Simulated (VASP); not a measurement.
Method: PBEsol GGA, VASP's PBE PAW potentials (set 64) (plane waves; VASP).

VASP input:

File POSCAR:
```
LiH
2.8113630
  0.0000000000   0.7071067792   0.7071067792
  0.7071067792   0.0000000000   0.7071067792
  0.7071067792   0.7071067792   0.0000000000
Li H
1 1
Cartesian
  0.0000000000   0.0266774515  -0.0000000000
  0.7071067792   0.7071067792   0.7071067792
```

INCAR:
```
# general
SYSTEM=LiH
PREC  =Accurate
ENCUT =600   # plane-wave cut-off (eV)
LREAL =.FALSE.   # projection in real space or not
LASPH =.TRUE.   # aspherical one-centre terms

# electronic loop
EDIFF =1E-7
NELM  =100   # most electronic steps
ALGO  =Normal   # blocked Davidson

# smearing
ISMEAR=0
SIGMA =0.05   # width (eV)

# functional
GGA   =PS   # PBEsol

# ions
ISIF  =2   # forces and stress, cell fixed

# output
LWAVE =.FALSE.
LCHARG=.FALSE.
```

**KPOINTS**
```
kpoints
0
Gamma
  10 10 10
```

POTCAR, in this order: Li_sv H (PBE.64 set). Program: vasp_std.

### Question
What will the output report for the number of irreducible k-points (NKPTS), number of bands (NBANDS), largest plane-wave count, number of space-group operations, FFT grid (NGX, NGY, NGZ)?

### Answer

```json
{
 "number of irreducible k-points (NKPTS)": "102",
 "number of bands (NBANDS)": "6",
 "largest_plane_wave_count": "544",
 "number_of_space_group_operations": "8",
 "FFT grid (NGX, NGY, NGZ)": "24 × 24 × 24"
}
```

The compound is LiH in the rock salt structure. This cell was strained or had an atom moved on purpose.
